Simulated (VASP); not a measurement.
Consider the following.

```
CELL_PARAMETERS angstrom
      1.21827    -2.11011     0.00000
      1.21827     2.11011     0.00000
      0.00000     0.00000     6.06246
ATOMIC_POSITIONS crystal
  C  0.00000 0.00000 0.25000
  C  0.00000 0.00000 0.75000
  C  0.33333 0.66667 0.25000
  C  0.66667 0.33333 0.75000
```

Method: LDA (Ceperley-Alder, Perdew-Zunger), VASP's LDA PAW potentials (set 64) (plane waves; VASP). Settings: 620 eV cut-off, 10×10×4 Γ-centred mesh, Gaussian smearing of 0.050 eV, potentials C.

Energy and stress use the plane-wave basis of the starting cell.

The ions, cell shape and volume at an external pressure of 10.0 GPa are relaxed. Predict the relaxed structure.

```
CELL_PARAMETERS angstrom
      1.21404    -2.10278     0.00000
      1.21404     2.10278     0.00000
      0.00000     0.00000     5.81080
ATOMIC_POSITIONS crystal
  C  0.00000 0.00000 0.25000
  C  0.00000 0.00000 0.75000
  C  0.33333 0.66667 0.25000
  C  0.66667 0.33333 0.75000
```
Space group P6_3/mmc (194), at a tolerance of 0.03 Å.

How do energy and volume change from the first to the last step?

The energy (σ→0) changes by +16.8 meV/atom and the volume by -4.8 %, in 5 ionic steps.

The compound is C in the graphite structure. This run relaxes it under an external pressure of 10 GPa. Symmetry was kept, so distortions that lower it aren't found.
